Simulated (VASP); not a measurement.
These are PBE GGA, VASP's PBE PAW potentials (set 64) (plane waves; VASP 6.6.1) values and carry that method's errors.

The input files of a VASP run:

### POSCAR
```
P
1.0
  1.6275680391  -4.6040675129   0.0000000000
  1.6275680391   4.6040675129   0.0000000000
  0.0000000000   0.0000000000   3.2906044425
P
4
direct
  0.1200714524   0.8799285476   0.9871560200
  0.3799285476   0.6200714524   0.4871560200
  0.6200714524   0.3799285476   0.5128439800
  0.8799285476   0.1200714524   0.0128439800
```

INCAR:
```
# general
SYSTEM =P
PREC   =Accurate
ENCUT  =500
LREAL  =.FALSE.   # projection in real space or not
LASPH  =.TRUE.   # aspherical one-centre terms

# electronic loop
EDIFF  =1E-6
NELM   =100
ALGO   =Normal

# smearing
ISMEAR =1
SIGMA  =0.1

# functional
GGA    =PE

# ions
IBRION =2   # conjugate gradients
NSW    =40   # most ionic steps
ISIF   =3   # ions, shape and volume
EDIFFG =-0.02   # ionic stop
PSTRESS=300   # kbar

# output
LWAVE  =.FALSE.
LCHARG =.FALSE.
```

**KPOINTS**
```
Automatic mesh
0
Gamma
10 10 9
0 0 0
```

POTCAR, in this order: P (PBE.64 set). Program: vasp_std.

Output

**OUTCAR**
```
 ion  position               nearest neighbor table
   1  0.120  0.880  0.987-   4 2.21   3 2.25   3 2.25   3 2.38   3 2.38   4 2.90   4 2.90   2 2.90
                             2 2.90
   2  0.380  0.620  0.487-   3 2.21   4 2.25   4 2.25   4 2.38   4 2.38   3 2.90   3 2.90   1 2.90
                             1 2.90
   3  0.620  0.380  0.513-   2 2.21   1 2.25   1 2.25   1 2.38   1 2.38   2 2.90   2 2.90   4 2.90
                             4 2.90
   4  0.880  0.120  0.013-   1 2.21   2 2.25   2 2.25   2 2.38   2 2.38   1 2.90   1 2.90   3 2.90
                             3 2.90
  LATTYP: Found a base centered orthorhombic cell.
 ALAT       =     3.2551360782
 B/A-ratio  =     2.8288018702
 C/A-ratio  =     1.0108961234
 Subroutine PRICEL returns:
 Original cell was already a primitive cell.
 Subroutine GETGRP returns: Found  8 space group operations
The static configuration has the point symmetry C_2h.
 The point group associated with its full space group is D_2h.
The dynamic configuration has the point symmetry C_2h.
 Subroutine INISYM returns: Found  8 space group operations
 Subroutine IBZKPT returns following result:
 Found    155 irreducible k-points:

 Following reciprocal coordinates:
            Coordinates               Weight
  0.000000  0.000000  0.000000      1.000000
  0.100000 -0.000000  0.000000      4.000000
  0.200000 -0.000000  0.000000      4.000000
  0.300000  0.000000  0.000000      4.000000
  0.400000 -0.000000  0.000000      4.000000
  0.500000 -0.000000  0.000000      2.000000
  0.100000  0.100000  0.000000      2.000000
  0.200000  0.100000  0.000000      4.000000
  0.300000  0.100000  0.000000      4.000000
  0.400000  0.100000  0.000000      4.000000
  0.500000  0.100000  0.000000      4.000000
 -0.400000  0.100000  0.000000      4.000000
 -0.300000  0.100000  0.000000      4.000000
 -0.200000  0.100000  0.000000      4.000000
 -0.100000  0.100000  0.000000      2.000000
  0.200000  0.200000  0.000000      2.000000
  0.300000  0.200000  0.000000      4.000000
  0.400000  0.200000  0.000000      4.000000
  0.500000  0.200000  0.000000      4.000000
 -0.400000  0.200000  0.000000      4.000000
 -0.300000  0.200000  0.000000      4.000000
 -0.200000  0.200000  0.000000      2.000000
  0.300000  0.300000  0.000000      2.000000
  0.400000  0.300000  0.000000      4.000000
  0.500000  0.300000  0.000000      4.000000
 -0.400000  0.300000  0.000000      4.000000
 -0.300000  0.300000  0.000000      2.000000
  0.400000  0.400000  0.000000      2.000000
  0.500000  0.400000  0.000000      4.000000
 -0.400000  0.400000  0.000000      2.000000
  0.500000  0.500000  0.000000      1.000000
  0.000000  0.000000  0.111111      2.000000
  0.100000 -0.000000  0.111111      8.000000
  0.200000 -0.000000  0.111111      8.000000
  0.300000  0.000000  0.111111      8.000000
  0.400000 -0.000000  0.111111      8.000000
  0.500000 -0.000000  0.111111      4.000000
  0.100000  0.100000  0.111111      4.000000
  0.200000  0.100000  0.111111      8.000000
  0.300000  0.100000  0.111111      8.000000
   k-points           NKPTS =    155   k-points in BZ     NKDIM =    155   number of bands    NBANDS=     14
   number of dos      NEDOS =    301   number of ions     NIONS =      4
   total plane-waves  NPLWV =  31104
   dimension x,y,z NGX =    36 NGY =   36 NGZ =   24
   dimension x,y,z NGXF=    72 NGYF=   72 NGZF=   48
   ions per type =               4
   PREC   = accura    normal or accurate (medium, high low for compatibility)
   ISTART =      0    job   : 0-new  1-cont  2-samecut
   ICHARG =      2    charge: 1-file 2-atom 10-const
   ISPIN  =      1    spin polarized calculation?
...
```

OSZICAR:
```
       N       E                     dE             d eps       ncg     rms          rms(c)
DAV:   1     0.581388019592E+02    0.58139E+02   -0.89566E+03  4340   0.124E+03
DAV:   2    -0.164710370214E+02   -0.74610E+02   -0.72247E+02  5656   0.183E+02
DAV:   3    -0.196496243248E+02   -0.31786E+01   -0.30999E+01  5780   0.375E+01
DAV:   4    -0.196813874060E+02   -0.31763E-01   -0.31411E-01  5266   0.428E+00
DAV:   5    -0.196818293212E+02   -0.44192E-03   -0.44179E-03  5852   0.403E-01    0.127E+01
DAV:   6    -0.196211031316E+02    0.60726E-01   -0.73348E-02  5150   0.170E+00    0.755E+00
DAV:   7    -0.196000893332E+02    0.21014E-01   -0.47586E-02  5588   0.154E+00    0.383E-01
DAV:   8    -0.195998577099E+02    0.23162E-03   -0.46466E-03  5192   0.495E-01    0.193E-01
DAV:   9    -0.195998639485E+02   -0.62386E-05   -0.31904E-04  5738   0.130E-01    0.922E-02
DAV:  10    -0.195998736801E+02   -0.97316E-05   -0.33644E-05  5484   0.427E-02    0.276E-02
DAV:  11    -0.195998779949E+02   -0.43147E-05   -0.56044E-06  5186   0.197E-02    0.682E-03
DAV:  12    -0.195998781220E+02   -0.12717E-06   -0.49081E-07  3088   0.558E-03
   1 F= -.10365723E+02 E0= -.10365686E+02  d E =-.103657E+02
       N       E                     dE             d eps       ncg     rms          rms(c)
DAV:   1    -0.195942138147E+02    0.56642E-02   -0.66020E-03  5174   0.508E-01    0.594E-02
DAV:   2    -0.195941967193E+02    0.17095E-04   -0.29425E-04  5438   0.133E-01    0.252E-02
DAV:   3    -0.195941788069E+02    0.17912E-04   -0.23282E-05  5592   0.341E-02    0.914E-03
DAV:   4    -0.195941776959E+02    0.11110E-05   -0.69232E-06  5234   0.180E-02    0.473E-03
DAV:   5    -0.195941778808E+02   -0.18485E-06   -0.34142E-07  2734   0.443E-03
   2 F= -.10365904E+02 E0= -.10365893E+02  d E =-.181020E-03
```

**OUTCAR**
```
------------------------ aborting loop because EDIFF is reached ----------------------------------------
  FORCE on cell =-STRESS in cart. coord.  units (eV):
  Direction    XX          YY          ZZ          XY          YZ          ZX
  --------------------------------------------------------------------------------------
  Total        9.2582698      9.2426293      9.1870976      0.0000000     -0.0000000      0.0000000
  in kB      300.9751190    300.4666653    298.6613967      0.0000000     -0.0000000      0.0000000
  external PRESSURE =       0.0343937 kB  Pullay stress =     300.0000000 kB
  volume of cell :       49.28
      direct lattice vectors                 reciprocal lattice vectors
     1.629183980 -4.600327204  0.000000000     0.306902109 -0.108687921  0.000000000
     1.629183980  4.600327204  0.000000000     0.306902109  0.108687921  0.000000000
     0.000000000  0.000000000  3.287917947     0.000000000  0.000000000  0.304143843
 POSITION                                       TOTAL-FORCE (eV/Angst)
 -----------------------------------------------------------------------------------
      1.62918      3.49513      3.24635         0.000000     -0.010296      0.016475
      1.62918      1.10519      1.60239         0.000000      0.010296      0.016475
      1.62918     -1.10519      1.68553         0.000000     -0.010296     -0.016475
      1.62918     -3.49513      0.04157         0.000000      0.010296     -0.016475
 -----------------------------------------------------------------------------------
    total drift:                               -0.000000     -0.000000      0.000000
  FREE ENERGIE OF THE ION-ELECTRON SYSTEM (eV)
  ---------------------------------------------------
  free  energy   TOTEN  =       -19.5941778808 eV

  energy  without entropy=      -19.5941451807  energy(sigma->0) =      -19.59416698
  enthalpy is  TOTEN    =       -10.3659036349 eV   P V=        9.2282742458

 reached required accuracy - stopping structural energy minimisation
```
(Selected blocks of OUTCAR.)

File CONTCAR:
```
P
   1.00000000000000
     1.6291839803053472   -4.6003272043648709    0.0000000000000000
     1.6291839803053472    4.6003272043648709    0.0000000000000000
     0.0000000000000000    0.0000000000000000    3.2879179473197753
  P
     4
Direct
     0.1201212319513436    0.8798787680486564    0.9873572955040998
     0.3798787680486564    0.6201212319513436    0.4873572955040998
     0.6201212319513436    0.3798787680486564    0.5126427044959002
     0.8798787680486564    0.1201212319513436    0.0126427044959002
```

The compound is P, started from the black structure and held in its symmetry. At this pressure that is a hypothetical phase, since real phosphorus is then simple cubic. The puckered layers have shortened along their armchair direction, from 4.38 Å to 3.29 Å, and each is now a pair of nearly square nets: each atom has five near neighbours, at 2.21 to 2.38 Å, where black phosphorus at ambient pressure has three. This run relaxes it under an external pressure of 30 GPa. Symmetry was kept, so distortions that lower it aren't found.
